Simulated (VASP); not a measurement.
# MgHgO2 (P-4m2) in VASP: single point with PBE

Aim: the single point of MgHgO2 with PBE.

Program: VASP 6.6.1. These are calculated values, not measurements. Logs are shortened: lines on timing, memory, paths and dates and some standing lists are left out, and cuts for length are marked.

## (1) The cell of the first run

It takes space group P-4m2 (No. 115, tetragonal). Conventional cell: a = 3.388 Å, b = 3.388 Å, c = 5.039 Å, α = 90.00°, β = 90.00°, γ = 90.00°. Mg (site symmetry -4m2) has 4 O at 1.98 Å within 2.6 Å. Within 2.6 Å of O (site symmetry 2mm) lie 2 Mg at 1.98 Å and 2 Hg at 2.26 Å. Within 3.0 Å of Hg (site symmetry -4m2) lie 4 O at 2.26 Å.

## (2) Single point, PBE

Contents of INCAR:

```
SYSTEM = MgHgO2
  PREC = Accurate
  ENCUT = 600
  EDIFF = 1E-6
  ISMEAR = -1
  SIGMA = 0.02
  LREAL = .FALSE.
  LASPH = .TRUE.
  NELM = 120
  ALGO = Normal
  ISIF = 2
  LWAVE = .FALSE.
  LCHARG = .FALSE.
  GGA = PE
  NBANDS = 21
  GGA_COMPAT = .FALSE.
```

Contents of KPOINTS:

```
regular mesh
0
G
  6 6 4
  0 0 0
```

Contents of POSCAR:

```
MgHgO2
1.0
    3.3878496251      0.0000000000      0.0000000000
    0.0000000000      3.3878496251      0.0000000000
    0.0000000000      0.0000000000      5.0394973193
Mg O Hg
1 2 1
Direct
    0.0000000000      0.0000000000      0.0000000000
    0.0000000000      0.5000000000      0.2023172479
    0.5000000000      0.0000000000      0.7976827521
    0.5000000000      0.5000000000      0.5000000000
```

Potentials or basis: VASP PAW PBE potentials, release 64 (Mg, O, Hg).

Launch:

```bash
> cat potpaw_PBE.64/Mg/POTCAR potpaw_PBE.64/O/POTCAR potpaw_PBE.64/Hg/POTCAR > POTCAR
> mpirun -np 1 vasp_std > vasp.out
```

OUTCAR:

```text
SYSTEM = MgHgO2
   PREC = Accurate
   ENCUT = 600
   EDIFF = 1E-6
   ISMEAR = -1
   LREAL = .FALSE.
   LASPH = .TRUE.
   NELM = 120
   ISIF = 2
   GGA = PE

 ion  position               nearest neighbor table
   1  0.000  0.000  0.000-   2 1.98   3 1.98   2 1.98   3 1.98   4 3.48   4 3.48   4 3.48   4 3.48
                             4 3.48   4 3.48   4 3.48   4 3.48
   2  0.000  0.500  0.202-   1 1.98   1 1.98   4 2.26   4 2.26
   3  0.500  0.000  0.798-   1 1.98   1 1.98   4 2.26   4 2.26
   4  0.500  0.500  0.500-   2 2.26   3 2.26   3 2.26   2 2.26   1 3.48   1 3.48   1 3.48   1 3.48
                             1 3.48   1 3.48   1 3.48   1 3.48

  LATTYP: Found a simple tetragonal cell.
 ALAT       =     3.3878496251
 C/A-ratio  =     1.4875209578

  Lattice vectors:

 A1 = (   3.3878496251,   0.0000000000,   0.0000000000)
 A2 = (   0.0000000000,   3.3878496251,   0.0000000000)
 A3 = (   0.0000000000,   0.0000000000,   5.0394973193)

Analysis of symmetry for initial positions (statically):
=====================================================================
 Subroutine PRICEL returns:
 Original cell was already a primitive cell.

 Routine SETGRP: Setting up the symmetry group for a
 simple tetragonal supercell.

 Subroutine GETGRP returns: Found  8 space group operations
 (whereof  8 operations were pure point group operations)
 out of a pool of 16 trial point group operations.

The static configuration has the point symmetry D_2d.

Analysis of symmetry for dynamics (positions and initial velocities):
=====================================================================
 Subroutine PRICEL returns:
 Original cell was already a primitive cell.

 Routine SETGRP: Setting up the symmetry group for a
 simple tetragonal supercell.

 Subroutine GETGRP returns: Found  8 space group operations
 (whereof  8 operations were pure point group operations)
 out of a pool of 16 trial point group operations.

The dynamic configuration has the point symmetry D_2d.

 Subroutine INISYM returns: Found  8 space group operations
 (whereof  8 operations are pure point group operations),
 and found     1 'primitive' translations

----------------------------------------------------------------------------------------

                                     Primitive cell

  volume of cell :      57.8410

  direct lattice vectors                    reciprocal lattice vectors
     3.387849625  0.000000000  0.000000000     0.295172487  0.000000000  0.000000000
     0.000000000  3.387849625  0.000000000     0.000000000  0.295172487  0.000000000
     0.000000000  0.000000000  5.039497319     0.000000000  0.000000000  0.198432490

  length of vectors
     3.387849625  3.387849625  5.039497319     0.295172487  0.295172487  0.198432490

  position of ions in fractional coordinates (direct lattice)
     0.000000000  0.000000000  0.000000000
     0.000000000  0.500000000  0.202317248
     0.500000000  0.000000000  0.797682752
     0.500000000  0.500000000  0.500000000

  ion indices of the primitive-cell ions
   primitive index   ion index
                 1           1
                 2           2
                 3           3
                 4           4

----------------------------------------------------------------------------------------

 KPOINTS: regular mesh

Automatic generation of k-mesh.
 Grid dimensions read from file:
 generate k-points for:    6    6    4

 Generating k-lattice:

  Cartesian coordinates                     Fractional coordinates (reciprocal lattice)
     0.049195415  0.000000000  0.000000000     0.166666667  0.000000000  0.000000000
     0.000000000  0.049195415  0.000000000     0.000000000  0.166666667  0.000000000
     0.000000000  0.000000000  0.049608122     0.000000000  0.000000000  0.250000000

  Length of vectors
     0.049195415  0.049195415  0.049608122

  Shift w.r.t. Gamma in fractional coordinates (k-lattice)
     0.000000000  0.000000000  0.000000000

 Subroutine IBZKPT returns following result:
 ===========================================

 Found     30 irreducible k-points:

 Following reciprocal coordinates:
            Coordinates               Weight
  0.000000  0.000000  0.000000      1.000000
  0.166667  0.000000  0.000000      4.000000
  0.333333  0.000000  0.000000      4.000000
  0.500000  0.000000  0.000000      2.000000
  0.166667  0.166667  0.000000      4.000000
  0.333333  0.166667  0.000000      8.000000
[... 16 lines left out ...]
  0.333333  0.000000  0.500000      4.000000
  0.500000  0.000000  0.500000      2.000000
 [... further k-points ...]
   k-points           NKPTS =     30   k-points in BZ     NKDIM =     30   number of bands    NBANDS=     21
   number of dos      NEDOS =    301   number of ions     NIONS =      4
   total plane-waves  NPLWV =  31360
   dimension x,y,z NGX =    28 NGY =   28 NGZ =   40
   dimension x,y,z NGXF=    56 NGYF=   56 NGZF=   80
   ions per type =               1   2   1
   NGX,Y,Z   is equivalent  to a cutoff of  13.74, 13.74, 13.20 a.u.
   NGXF,Y,Z  is equivalent  to a cutoff of  27.48, 27.48, 26.39 a.u.
 SYSTEM =  MgHgO2
   PREC   = accura    normal or accurate (medium, high low for compatibility)
   ISTART =      0    job   : 0-new  1-cont  2-samecut
   ICHARG =      2    charge: 1-file 2-atom 10-const
   ISPIN  =      1    spin polarized calculation?
   LNONCOLLINEAR =      F non collinear calculations
   LSORBIT =      F    spin-orbit coupling
   LASPH  =      T    aspherical Exc in radial PAW
   ENCUT  =  600.0 eV  44.10 Ry    6.64 a.u.   6.77  6.77 10.07*2*pi/ulx,y,z
   NELM   =    120;   NELMIN=  2; NELMDL= -5     # of ELM steps
   EDIFF  = 0.1E-05   stopping-criterion for ELM
   LREAL  =      F    real-space projection
   EDIFFG = 0.1E-04   stopping-criterion for IOM
   NSW    =      0    number of steps for IOM
   IBRION =     -1    ionic relax: 0-MD 1-quasi-New 2-CG
   NFREE  =      0    steps in history (QN), initial steepest desc. (CG)
   ISIF   =      2    stress and relaxation
   ISYM   =      2    0-nonsym 1-usesym 2-fastsym
   POTIM  = 0.5000    time-step for ionic-motion
   TEBEG  =    0.0;   TEEND  =   0.0 temperature during run
   PSTRESS=    0.0 pullay stress
   NELECT =      26.0000    total number of electrons
   NUPDOWN=      -1.0000    fix difference up-down
   EMIN   =  10.00;   EMAX   =-10.00  energy-range for DOS
   EFERMI =   0.00;   METHOD = LEGACY
   ISMEAR =    -1;   SIGMA  =   0.02  broadening in eV -4-tet -1-fermi 0-gaus
   EFERMI_NEDOS =   21; number of points for ismear=-14 and -15
   IALGO  =     38    algorithm
   IMIX   =      4    mixing-type and parameters
     AMIX     =   0.40;   BMIX     =  1.00
     AMIX_MAG =   1.60;   BMIX_MAG =  1.00
  volume/ion in A,a.u.               =      14.46        97.58
  Fermi-wavevector in a.u.,A,eV,Ry     =   1.254067  2.369843 21.397670  1.572684
  Thomas-Fermi vector in A             =   2.387890
   LORBIT       =      0    0 simple, 1 ext, 2 COOP (PROOUT), +10 PAW based schemes
   GGA     = PE    functional components
   LHFCALC =     F    Hartree Fock is set to
   AEXX    =    0.0000 exact exchange contribution
   IVDW    =     0    specifies the selected vdW correction
   LEPSILON=     F    determine dielectric tensor
   LRPA    =     F    only Hartree local field effects (RPA)
 non-spin polarized calculation
  energy-cutoff  :      600.00
  volume of cell :       57.84
 maximum number of plane-waves:      1960
 NGX is ok and might be reduce to    28
   NGX = 13   NGY = 13   NGZ = 21

 number of electron      25.9999998 magnetization

 Free energy of the ion-electron system (eV)
  ---------------------------------------------------
  ext. energy  EPLUGINS =         0.00000000
  ---------------------------------------------------
  free energy    TOTEN  =       -17.11917043 eV

  energy without entropy =      -17.11857656  energy(sigma->0) =      -17.11887350

 E-fermi :   1.1965     XC(G=0): -10.0604

 val. band max:        1.1957124671   @ k =   0.0000   0.0000   0.0000
 cond. band min:       2.2629290591   @ k =   0.0000   0.0000   0.2500
 fundamental gap:      1.0672165919
 Fermi energy:         1.1965123316

 k-point     1 :       0.0000    0.0000    0.0000
  band No.  band energies     occupation
      1     -15.8126      2.00000
      2     -15.1502      2.00000
      3      -4.5974      2.00000
      4      -4.5378      2.00000
      5      -4.2050      2.00000
      6      -4.2050      2.00000
[... 13 lines left out ...]
     20      15.0649      0.00000
     21      16.6423      0.00000

 k-point     2 :       0.1667    0.0000    0.0000
  band No.  band energies     occupation
      1     -15.7310      2.00000
      2     -15.1568      2.00000
      3      -4.6094      2.00000
      4      -4.3101      2.00000
      5      -4.1776      2.00000
      6      -4.1646      2.00000
[... 13 lines left out ...]
     20      14.5516      0.00000
     21      15.5934      0.00000

 k-point     3 :       0.3333    0.0000    0.0000
  band No.  band energies     occupation
      1     -15.5338      2.00000
      2     -15.2016      2.00000
      3      -4.6619      2.00000
      4      -4.3024      2.00000
      5      -4.1208      2.00000
      6      -3.6508      2.00000
[... 13 lines left out ...]
     20      14.4582      0.00000
     21      15.8065      0.00000

 k-point     4 :       0.5000    0.0000    0.0000
  band No.  band energies     occupation
      1     -15.3321      2.00000
      2     -15.3258      2.00000
      3      -4.6107      2.00000
      4      -4.3970      2.00000
      5      -4.0903      2.00000
      6      -3.7551      2.00000
[... 13 lines left out ...]
     20      14.8679      0.00000
     21      15.2185      0.00000

 k-point     5 :       0.1667    0.1667    0.0000
  band No.  band energies     occupation
      1     -15.6555      2.00000
      2     -15.1579      2.00000
      3      -4.5359      2.00000
      4      -4.3181      2.00000
      5      -4.1039      2.00000
      6      -4.0487      2.00000
[... 13 lines left out ...]
     20      14.6003      0.00000
     21      15.0660      0.00000

 k-point     6 :       0.3333    0.1667    0.0000
  band No.  band energies     occupation
      1     -15.4751      2.00000
      2     -15.1874      2.00000
      3      -4.6131      2.00000
      4      -4.1900      2.00000
      5      -4.1262      2.00000
      6      -3.8810      2.00000
[... 13 lines left out ...]
     20      13.4398      0.00000
     21      14.7898      0.00000

 k-point     7 :       0.5000    0.1667    0.0000
  band No.  band energies     occupation
      1     -15.2957      2.00000
      2     -15.2901      2.00000
      3      -4.5234      2.00000
      4      -4.3689      2.00000
      5      -4.1025      2.00000
      6      -3.9416      2.00000
[... 13 lines left out ...]
     20      13.9768      0.00000
     21      14.4586      0.00000
[... 291 lines left out ...]
      1     -15.1849      2.00000
      2     -15.1849      2.00000
      3      -4.6072      2.00000
      4      -4.2522      2.00000
      5      -3.8655      2.00000
      6      -3.8655      2.00000
[... 13 lines left out ...]
     20      12.6250      0.00000
     21      13.5703      0.00000

 k-point    21 :       0.0000    0.0000    0.5000
  band No.  band energies     occupation
      1     -15.6118      2.00000
      2     -15.3535      2.00000
      3      -4.8609      2.00000
      4      -4.4288      2.00000
      5      -4.2750      2.00000
      6      -4.2750      2.00000
[... 13 lines left out ...]
     20      13.9241      0.00000
     21      14.9652      0.00000

 k-point    22 :       0.1667    0.0000    0.5000
  band No.  band energies     occupation
      1     -15.5583      2.00000
      2     -15.3282      2.00000
      3      -4.7404      2.00000
      4      -4.3324      2.00000
      5      -4.2403      2.00000
      6      -4.2230      2.00000
[... 13 lines left out ...]
     20      14.6902      0.00000
     21      16.0575      0.00000

 k-point    23 :       0.3333    0.0000    0.5000
  band No.  band energies     occupation
      1     -15.4344      2.00000
      2     -15.2932      2.00000
      3      -4.5857      2.00000
      4      -4.2952      2.00000
      5      -4.1671      2.00000
      6      -3.6644      2.00000
[... 13 lines left out ...]
     20      15.0201      0.00000
     21      15.4324      0.00000

 k-point    24 :       0.5000    0.0000    0.5000
  band No.  band energies     occupation
      1     -15.3351      2.00000
      2     -15.3124      2.00000
      3      -4.5214      2.00000
      4      -4.1270      2.00000
      5      -3.9709      2.00000
      6      -3.8958      2.00000
[... 13 lines left out ...]
     20      14.7481      0.00000
     21      15.0624      0.00000

 [... further k-points ...]

------------------------ aborting loop because EDIFF is reached ----------------------------------------

  FORCE on cell =-STRESS in cart. coord.  units (eV):
  Direction    XX          YY          ZZ          XY          YZ          ZX
  --------------------------------------------------------------------------------------
  -------------------------------------------------------------------------------------
  Total        1.5078687      1.5078687      1.5766550      0.0000000     -0.0000000      0.0000000
  in kB       41.7675144     41.7675144     43.6728766      0.0000000     -0.0000000      0.0000000
  external PRESSURE =      42.4026351 kB  Pullay stress =       0.0000000 kB

 VOLUME and BASIS-vectors are now :
 -----------------------------------------------------------------------------
  energy-cutoff  :      600.00
  volume of cell :       57.84
      direct lattice vectors                 reciprocal lattice vectors
     3.387849625  0.000000000  0.000000000     0.295172487  0.000000000  0.000000000
     0.000000000  3.387849625  0.000000000     0.000000000  0.295172487  0.000000000
     0.000000000  0.000000000  5.039497319     0.000000000  0.000000000  0.198432490

 POSITION                                       TOTAL-FORCE (eV/Angst)
 -----------------------------------------------------------------------------------
      0.00000      0.00000      0.00000         0.000000      0.000000     -0.000000
      0.00000      1.69392      1.01958        -0.000000      0.000000     -0.174518
      1.69392      0.00000      4.01992         0.000000      0.000000      0.174518
      1.69392      1.69392      2.51975         0.000000     -0.000000     -0.000000
 -----------------------------------------------------------------------------------
    total drift:                                0.000000      0.000000      0.000000

  FREE ENERGIE OF THE ION-ELECTRON SYSTEM (eV)
  ---------------------------------------------------
  free  energy   TOTEN  =       -17.1191704344 eV

  energy  without entropy=      -17.1185765650  energy(sigma->0) =      -17.11887350
```

Wall time 30 s (1 thread of Intel Xeon (Emerald Rapids), shared host); peak memory 0.21 GiB.

Results:

```yaml
Free_energy: -17.1192 eV
Pressure: 4.2 GPa
Largest_force: 0.175 eV/Å
Band_gap_on_the_k_mesh: 0.02 eV
```

Forces on the atoms (eV/Å):
```
Mg   0.000  0.000  0.000
O    0.000  0.000 -0.175
O    0.000  0.000  0.175
Hg   0.000  0.000  0.000
```

Caveat: the cell stands under pressure; the smearing spreads over this small gap; spin-orbit coupling is left out, which moves the levels of the heavy elements.

The gap in the log of VASP goes by the Fermi energy; the results here count the filled bands.